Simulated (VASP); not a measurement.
Given:

```
MnBr2
1.0
    3.86547     0.00000     0.00000
   -1.93274     3.34760     0.00000
    0.00000     0.00000     6.45281
Mn Br
1 2
Direct
  0.00000   0.00000   0.00000
  0.33333   0.66667   0.23338
  0.66667   0.33333   0.76662
```

These are r2SCAN meta-GGA, VASP's PBE PAW potentials (set 64) (plane waves; VASP) values and carry that method's errors. Run with 400 eV cut-off, 8×8×5 Γ-centred mesh, Gaussian smearing of 0.010 eV, potentials Mn_pv Br.

The run has a spin-polarised start. Other spin orders were not tried in this run.

**Question.** What does the run give for the cell moment, energy per atom (σ→0)?

**Answer.** 
```json
{
 "cell_moment": "5.00 μB",
 "energy per atom (σ→0)": "-15.023 eV/atom"
}
```

**Question.** Give the moment on each site (PAW-sphere projection).

**Answer.** 
```tsv
site	moment (μB)
Mn1	4.52
Br2	0.08
Br3	0.08
```

Total energies compare only between runs with the same potentials, cut-off and functional.

The structure comes from a computed database's MnBr2 entry (P-3m1); how it stands against other phases isn't given here. It was relaxed first.
